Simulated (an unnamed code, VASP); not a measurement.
# YbPd in VASP and in the unnamed code

Contents of INCAR:

```
SYSTEM = YbPd
ALGO = Fast
EDIFF = 1E-6
ENCUT = 520
GGA = PE
ISIF = 2
ISMEAR = 0
LASPH = .True.
LCHARG = .True.
LELF = .True.
LREAL = .False.
LVHAR = .True.
LWAVE = .False.
NBANDS = 24
NELM = 100
PREC = Accurate
SIGMA = 0.05
```

File KPOINTS:

```
k-points
0
Gamma
  10 10 10
  0 0 0
```

Contents of POSCAR:

```
YbPd
1.0
    3.4470001228      0.0000000000      0.0000000000
    0.0000000000      3.4470001228      0.0000000000
    0.0000000000      0.0000000000      3.4470001228
Yb Pd
1 1
Direct
    0.0000000000      0.0000000000      0.0000000000
    0.5000000000      0.5000000000      0.5000000000
```

Input for the unnamed code:

```yaml
crystal:
  lattice:
    - [3.4470001228, 0.0, 0.0]
    - [0.0, 3.4470001228, 0.0]
    - [0.0, 0.0, 3.4470001228]
  atoms:
    - { symbol: Yb, position: [0.0, 0.0, 0.0] }
    - { symbol: Pd, position: [0.5, 0.5, 0.5] }
basis:
  ecutwfc: 420
  ecutrho_ratio: 4
kpoints:
  mp_grid: { grid: [10, 10, 10] }
hamiltonian:
  xc: pbe
scf:
  occupations: { method: gaussian, width: 0.05 }
output:
  forces: true
  stress: true
  eigenvalues: true
  eigenstates:
    nscf_kmesh: { grid: [18, 18, 18] }
    de_dk: true
    e_range: [-2.5, 2.5]
  write_density: true
  write_potential: true
  elf: true
  volumetric_format: npy
```

Alike in both runs: task single point; functional PBE; k mesh 10 × 10 × 10; occupations gaussian, width 0.05 eV; no spin polarisation.

|  | VASP | unnamed code |
| --- | --- | --- |
| version | VASP 6.6.1 | unnamed code |
| potentials or method | VASP PAW PBE potentials, release 64 (Yb, Pd) | scalar-relativistic, plane waves, PAW |
| plane-wave cutoff (eV) | 520 | 420 |
| valence electrons in the cell | 34 | 42 |

```tsv
	VASP	unnamed code	unnamed code less VASP
gap on the k mesh at the Fermi level (eV)	none	none	-
pressure (GPa)	4.6	3.8	-0.80
```

A gap of «none» marks a metal or a gap that the smearing closes. The two sets of potentials don't hold the same shells in valence.

Caveats: without U or exact exchange the f levels are misplaced, which can shift volumes. Spin polarisation is off, so any magnetic state and its effect on volume and gap are missing. The runs have no spin-orbit coupling, so splittings on Yb are missing.

Time and hardware:

|  | VASP | unnamed code |
| --- | --- | --- |
| wall time | not given | 3.6 s |
| run on | 1 core | 4 threads |
| processor | AMD EPYC 7R13 (Zen 3) | Arm Neoverse V2 |
| launch command | `mpirun -np 1 vasp_std > vasp.out` | `dft run input.yaml --threads 4 --pin off --max-ram 9216MiB --backend cpu --events-out ev --progress --plain --runs-dir out` |

Each run was timed once on a shared host, so it is rough. A time includes anything else that the run computed. The unnamed code was a development build. These times show the scale of the cost.
